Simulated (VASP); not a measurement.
A run of VASP 6.6.1 is set up as follows.

File INCAR:

```
ALGO = Fast ; EDIFF = 1E-6
ENCUT = 520 ; GGA = PE
ISIF = 2 ; ISMEAR = 0
LASPH = True ; LCHARG = False
LREAL = False ; LWAVE = False
NBANDS = 34 ; NELM = 100
PREC = Accurate ; SIGMA = 0.1
```

The input KPOINTS:

```
k-points
0
Gamma
  3 3 2
```

POSCAR

```
RbBe2Br4Cl
1.0
    4.8806250000      2.8889360000     -0.0079830000
    4.9111910000     -2.8640280000     -0.0404190000
    0.1680670000     -0.0839050000     -7.3854830000
Br Be Cl Rb
4 2 1 1
Direct
    0.3239369175      0.3292802442      0.1316868285
    0.5749274248      0.9206334552      0.4436391324
    0.6670522895      0.6733676731      0.9364102623
    0.0475638786      0.2964938552      0.5252761820
    0.7980150021      0.6350282557      0.6531143920
    0.4131292100      0.3160726087      0.3899057991
    0.4171831396      0.5650765605      0.5526166396
   -0.0156619990      0.9873663411     -0.0063209583
```

Potentials or basis: VASP PAW PBE potentials, release 64 (Br, Be, Cl, Rb_sv).

Launch:

```bash
$ cat potpaw_PBE.64/Br/POTCAR potpaw_PBE.64/Be/POTCAR potpaw_PBE.64/Cl/POTCAR potpaw_PBE.64/Rb_sv/POTCAR > POTCAR
$ mpirun -np 1 vasp_std > vasp.out
```

(1) What does it give for the pressure?

(2) Estimate the largest force.

(3) Predict the band gap on the k mesh.

## Answers

(1) 9.5 GPa.

(2) 3.821 eV/Å.

(3) 2.94 eV, indirect (least direct gap 2.95 eV).

Caveat: the k mesh is coarse (spacing up to 0.43 Å⁻¹), so the values aren't converged.

Run time: the PBE single point behind this (8 atoms in its input) took 51 s of wall time on one MPI rank of Intel Xeon 6975P-C (Granite Rapids). The host was shared with other jobs.
